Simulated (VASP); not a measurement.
# Pd in VASP: single point with PBE

Aim: the single point of Pd with PBE.

Everything below comes from runs of VASP 6.6.1. Logs are shortened: lines on timing, memory, paths and dates and some standing lists are left out, and cuts for length are marked.

### Step 1. The cell of the first run

The cell holds a slab with vacuum, 9 atoms: a = 2.751 Å, b = 2.751 Å, c = 33.560 Å, α = 90.00°, β = 90.00°, γ = 90.00°.

### Step 2. Single point, PBE

INCAR

```
PREC = Accurate
ENCUT = 520
EDIFF = 1E-6
ISMEAR = -1
SIGMA = 0.1
LREAL = F
LASPH = T
NELM = 60
ALGO = Normal
ISIF = 2
LWAVE = F
LCHARG = T
LDIPOL = T
IDIPOL = 3
DIPOL = 0.5 0.5 0.503
GGA = PE
LELF = T
LVHAR = T
LVACPOTAV = T
NBANDS = 55
```

KPOINTS

```
regular mesh
0
Gamma
  11 11 1
```

POSCAR

```
Pd
1.0
    2.7506453788      0.0000000000      0.0000000000
    0.0000000000      2.7506453788      0.0000000000
    0.0000000000      0.0000000000     33.5600000000
Pd
9
Direct
    0.0000000000      0.0000000000      0.2681764005
    0.5000000000      0.5000000000      0.3261323004
    0.0000000000      0.0000000000      0.3840882002
    0.5000000000      0.5000000000      0.4420441001
    0.0000000000      0.0000000000      0.5021778475
    0.5000000000      0.5000000000      0.5622326728
    0.0000000000      0.0000000000      0.6222569277
    0.5000000000      0.5000000000      0.6821155767
    0.0000000000      0.0000000000      0.7411453829
```

Potentials or basis: VASP PAW PBE potentials, release 64 (Pd).

The run is started by

```console
cat potpaw_PBE.64/Pd/POTCAR > POTCAR
mpirun -np 1 vasp_std > vasp.out
```

OUTCAR:

```text
PREC = Accurate
   ENCUT = 520
   EDIFF = 1E-6
   ISMEAR = -1
   LREAL = F
   LASPH = T
   NELM = 60
   ISIF = 2
   GGA = PE

 ion  position               nearest neighbor table
   1  0.000  0.000  0.268-   2 2.75   2 2.75   2 2.75   2 2.75
   2  0.500  0.500  0.326-   3 2.75   3 2.75   3 2.75   3 2.75   1 2.75   1 2.75   1 2.75   1 2.75

   3  0.000  0.000  0.384-   2 2.75   2 2.75   2 2.75   2 2.75   4 2.75   4 2.75   4 2.75   4 2.75

   4  0.500  0.500  0.442-   3 2.75   3 2.75   3 2.75   3 2.75   5 2.80   5 2.80   5 2.80   5 2.80

   5  0.000  0.000  0.502-   6 2.80   6 2.80   6 2.80   6 2.80   4 2.80   4 2.80   4 2.80   4 2.80

   6  0.500  0.500  0.562-   7 2.80   7 2.80   7 2.80   7 2.80   5 2.80   5 2.80   5 2.80   5 2.80

   7  0.000  0.000  0.622-   8 2.80   8 2.80   8 2.80   8 2.80   6 2.80   6 2.80   6 2.80   6 2.80

   8  0.500  0.500  0.682-   9 2.78   9 2.78   9 2.78   9 2.78   7 2.80   7 2.80   7 2.80   7 2.80

   9  0.000  0.000  0.741-   8 2.78   8 2.78   8 2.78   8 2.78

  LATTYP: Found a simple tetragonal cell.
 ALAT       =     2.7506453788
 C/A-ratio  =    12.2007730472

  Lattice vectors:

 A1 = (   2.7506453788,   0.0000000000,   0.0000000000)
 A2 = (   0.0000000000,   2.7506453788,   0.0000000000)
 A3 = (   0.0000000000,   0.0000000000,  33.5600000000)

Analysis of symmetry for initial positions (statically):
=====================================================================
 Subroutine PRICEL returns:
 Original cell was already a primitive cell.

 Routine SETGRP: Setting up the symmetry group for a
 simple tetragonal supercell.

 Subroutine GETGRP returns: Found  8 space group operations
 (whereof  8 operations were pure point group operations)
 out of a pool of 16 trial point group operations.

The static configuration has the point symmetry C_4v.

Analysis of symmetry for dynamics (positions and initial velocities):
=====================================================================
 Subroutine PRICEL returns:
 Original cell was already a primitive cell.

 Routine SETGRP: Setting up the symmetry group for a
 simple tetragonal supercell.

 Subroutine GETGRP returns: Found  8 space group operations
 (whereof  8 operations were pure point group operations)
 out of a pool of 16 trial point group operations.

The dynamic configuration has the point symmetry C_4v.

 Subroutine INISYM returns: Found  8 space group operations
 (whereof  8 operations are pure point group operations),
 and found     1 'primitive' translations

----------------------------------------------------------------------------------------

                                     Primitive cell

  volume of cell :     253.9166

  direct lattice vectors                    reciprocal lattice vectors
     2.750645379  0.000000000  0.000000000     0.363551044  0.000000000  0.000000000
     0.000000000  2.750645379  0.000000000     0.000000000  0.363551044  0.000000000
     0.000000000  0.000000000 33.560000000     0.000000000  0.000000000  0.029797378

  length of vectors
     2.750645379  2.750645379 33.560000000     0.363551044  0.363551044  0.029797378

  position of ions in fractional coordinates (direct lattice)
     0.000000000  0.000000000  0.268176401
     0.500000000  0.500000000  0.326132300
     0.000000000  0.000000000  0.384088200
     0.500000000  0.500000000  0.442044100
     0.000000000  0.000000000  0.502177848
     0.500000000  0.500000000  0.562232673
     0.000000000  0.000000000  0.622256928
     0.500000000  0.500000000  0.682115577
     0.000000000  0.000000000  0.741145383

  ion indices of the primitive-cell ions
   primitive index   ion index
                 1           1
                 2           2
                 3           3
                 4           4
                 5           5
                 6           6
                 7           7
                 8           8
                 9           9

----------------------------------------------------------------------------------------

 KPOINTS: regular mesh

Automatic generation of k-mesh.
 Grid dimensions read from file:
 generate k-points for:   11   11    1

 Generating k-lattice:

  Cartesian coordinates                     Fractional coordinates (reciprocal lattice)
     0.033050095  0.000000000  0.000000000     0.090909091  0.000000000  0.000000000
     0.000000000  0.033050095  0.000000000     0.000000000  0.090909091  0.000000000
     0.000000000  0.000000000  0.029797378     0.000000000  0.000000000  1.000000000

  Length of vectors
     0.033050095  0.033050095  0.029797378

  Shift w.r.t. Gamma in fractional coordinates (k-lattice)
     0.000000000  0.000000000  0.000000000

 Subroutine IBZKPT returns following result:
 ===========================================

 Found     21 irreducible k-points:

 Following reciprocal coordinates:
            Coordinates               Weight
  0.000000  0.000000  0.000000      1.000000
  0.090909  0.000000  0.000000      4.000000
  0.181818  0.000000  0.000000      4.000000
  0.272727  0.000000  0.000000      4.000000
  0.363636  0.000000  0.000000      4.000000
  0.454545  0.000000  0.000000      4.000000
[... 13 lines left out ...]
  0.454545  0.363636  0.000000      8.000000
  0.454545  0.454545  0.000000      4.000000
   k-points           NKPTS =     21   k-points in BZ     NKDIM =     21   number of bands    NBANDS=     55
   number of dos      NEDOS =    301   number of ions     NIONS =      9
   total plane-waves  NPLWV = 100000
   dimension x,y,z NGX =    20 NGY =   20 NGZ =  250
   dimension x,y,z NGXF=    40 NGYF=   40 NGZF=  500
   ions per type =               9
   NGX,Y,Z   is equivalent  to a cutoff of  12.09, 12.09, 12.38 a.u.
   NGXF,Y,Z  is equivalent  to a cutoff of  24.18, 24.18, 24.77 a.u.
 SYSTEM =  unknown system
   PREC   = accura    normal or accurate (medium, high low for compatibility)
   ISTART =      0    job   : 0-new  1-cont  2-samecut
   ICHARG =      2    charge: 1-file 2-atom 10-const
   ISPIN  =      1    spin polarized calculation?
   LNONCOLLINEAR =      F non collinear calculations
   LSORBIT =      F    spin-orbit coupling
   LASPH  =      T    aspherical Exc in radial PAW
   ENCUT  =  520.0 eV  38.22 Ry    6.18 a.u.   5.11  5.11 62.40*2*pi/ulx,y,z
   NELM   =     60;   NELMIN=  2; NELMDL= -5     # of ELM steps
   EDIFF  = 0.1E-05   stopping-criterion for ELM
   LREAL  =      F    real-space projection
   EDIFFG = 0.1E-04   stopping-criterion for IOM
   NSW    =      0    number of steps for IOM
   IBRION =     -1    ionic relax: 0-MD 1-quasi-New 2-CG
   NFREE  =      0    steps in history (QN), initial steepest desc. (CG)
   ISIF   =      2    stress and relaxation
   ISYM   =      2    0-nonsym 1-usesym 2-fastsym
   POTIM  = 0.5000    time-step for ionic-motion
   TEBEG  =    0.0;   TEEND  =   0.0 temperature during run
   PSTRESS=    0.0 pullay stress
   NELECT =      90.0000    total number of electrons
   NUPDOWN=      -1.0000    fix difference up-down
   EMIN   =  10.00;   EMAX   =-10.00  energy-range for DOS
   EFERMI =   0.00;   METHOD = LEGACY
   ISMEAR =    -1;   SIGMA  =   0.10  broadening in eV -4-tet -1-fermi 0-gaus
   EFERMI_NEDOS =   21; number of points for ismear=-14 and -15
   IALGO  =     38    algorithm
   IMIX   =      4    mixing-type and parameters
     AMIX     =   0.40;   BMIX     =  1.00
     AMIX_MAG =   1.60;   BMIX_MAG =  1.00
  volume/ion in A,a.u.               =      28.21       190.39
  Fermi-wavevector in a.u.,A,eV,Ry     =   1.158578  2.189395 18.263141  1.342303
  Thomas-Fermi vector in A             =   2.295179
   LORBIT       =      0    0 simple, 1 ext, 2 COOP (PROOUT), +10 PAW based schemes
   GGA     = PE    functional components
   LHFCALC =     F    Hartree Fock is set to
   AEXX    =    0.0000 exact exchange contribution
   IVDW    =     0    specifies the selected vdW correction
   LEPSILON=     F    determine dielectric tensor
   LRPA    =     F    only Hartree local field effects (RPA)
 non-spin polarized calculation
  energy-cutoff  :      520.00
  volume of cell :      253.92
 maximum number of plane-waves:      6885
   NGX = 11   NGY = 11   NGZ =125

 dipolmoment           0.000000      0.000000     -0.000870 electrons x Angstroem

 number of electron      90.0000050 magnetization

 dipolmoment           0.000000      0.000000      0.000311 electrons x Angstroem

 Free energy of the ion-electron system (eV)
  ---------------------------------------------------
  ext. energy  EPLUGINS =         0.00000000
  ---------------------------------------------------
  free energy    TOTEN  =       -45.77970745 eV

  energy without entropy =      -45.18107839  energy(sigma->0) =      -45.48039292

 E-fermi :   2.6881     XC(G=0):  -7.5052

 val. band max:        2.6857352589   @ k =   0.4545   0.2727   0.0000
 cond. band min:       2.6949620018   @ k =   0.2727   0.1818   0.0000
 fundamental gap:      0.0092267429
 Fermi energy:         2.6881239052

 k-point     1 :       0.0000    0.0000    0.0000
  band No.  band energies     occupation
      1      -4.1958      2.00000
      2      -3.8244      2.00000
      3      -3.2123      2.00000
      4      -2.5967      2.00000
      5      -2.5239      2.00000
      6      -2.3082      2.00000
[... 47 lines left out ...]
     54       4.8724      0.00000
     55       5.4964      0.00000

 k-point     2 :       0.0909    0.0000    0.0000
  band No.  band energies     occupation
      1      -4.0008      2.00000
      2      -3.6394      2.00000
      3      -3.0467      2.00000
      4      -2.4601      2.00000
      5      -2.3954      2.00000
      6      -2.1894      2.00000
[... 47 lines left out ...]
     54       5.4628      0.00000
     55       6.1789      0.00000
[... 1042 lines left out ...]
     54       9.5515      0.00000
     55       9.9815      0.00000

 k-point    21 :       0.4545    0.4545    0.0000
  band No.  band energies     occupation
      1      -2.4572      2.00000
      2      -2.4451      2.00000
      3      -2.2269      2.00000
      4      -2.1994      2.00000
      5      -2.1853      2.00000
      6      -2.1453      2.00000
[... 47 lines left out ...]
     54      10.1857      0.00000
     55      11.2297      0.00000

------------------------ aborting loop because EDIFF is reached ----------------------------------------

  FORCE on cell =-STRESS in cart. coord.  units (eV):
  Direction    XX          YY          ZZ          XY          YZ          ZX
  --------------------------------------------------------------------------------------
  -------------------------------------------------------------------------------------
  Total        1.0729131      1.0729131      1.5644371      0.0000000      0.0000000     -0.0000000
  in kB        6.7699270      6.7699270      9.8713724      0.0000000      0.0000000     -0.0000000
  external PRESSURE =       7.8037421 kB  Pullay stress =       0.0000000 kB

 VOLUME and BASIS-vectors are now :
 -----------------------------------------------------------------------------
  energy-cutoff  :      520.00
  volume of cell :      253.92
      direct lattice vectors                 reciprocal lattice vectors
     2.750645379  0.000000000  0.000000000     0.363551044  0.000000000  0.000000000
     0.000000000  2.750645379  0.000000000     0.000000000  0.363551044  0.000000000
     0.000000000  0.000000000 33.560000000     0.000000000  0.000000000  0.029797378

 POSITION                                       TOTAL-FORCE (eV/Angst)
 -----------------------------------------------------------------------------------
      0.00000      0.00000      9.00000         0.000000      0.000000     -0.192331
      1.37532      1.37532     10.94500        -0.000000     -0.000000     -0.141112
      0.00000      0.00000     12.89000         0.000000      0.000000     -0.011831
      1.37532      1.37532     14.83500        -0.000000      0.000000      0.350274
      0.00000      0.00000     16.85309         0.000000      0.000000      0.001391
      1.37532      1.37532     18.86853        -0.000000     -0.000000     -0.004034
      0.00000      0.00000     20.88294        -0.000000     -0.000000     -0.004980
      1.37532      1.37532     22.89180        -0.000000      0.000000      0.004572
      0.00000      0.00000     24.87284        -0.000000     -0.000000     -0.001948
 -----------------------------------------------------------------------------------
    total drift:                               -0.000000      0.000000      0.002395

  FREE ENERGIE OF THE ION-ELECTRON SYSTEM (eV)
  ---------------------------------------------------
  free  energy   TOTEN  =       -45.7797074476 eV

  energy  without entropy=      -45.1810783852  energy(sigma->0) =      -45.48039292

 vacuum level on the upper side and lower side of the slab         7.767         7.769
```

Wall time 19 min (1 thread of Intel Xeon Platinum 8259CL at 2.50GHz (Skylake/Cascade Lake), shared host); peak memory 0.43 GiB.

Results:

```
Free energy            : -45.7797 eV
Largest force          : 0.350 eV/Å
Band gap on the k mesh : zero (bands 45 and 46 overlap by 0.91 eV)
```

Forces on the atoms (eV/Å):
```
Pd   0.000  0.000 -0.192
Pd   0.000  0.000 -0.141
Pd   0.000  0.000 -0.012
Pd   0.000  0.000  0.350
Pd   0.000  0.000  0.001
Pd   0.000  0.000 -0.004
Pd   0.000  0.000 -0.005
Pd   0.000  0.000  0.005
Pd   0.000  0.000 -0.002
```

Levels at points of the mesh, in eV from the Fermi level:
| k point | band 43 | band 44 | band 45 | band 46 | band 47 | band 48 | band 49 | band 50 |
| --- | --- | --- | --- | --- | --- | --- | --- | --- |
| (0.00, 0.00, 0.00) | -0.34 | -0.33 | -0.17 | -0.05 | -0.04 | -0.03 | 0.01 | 0.01 |
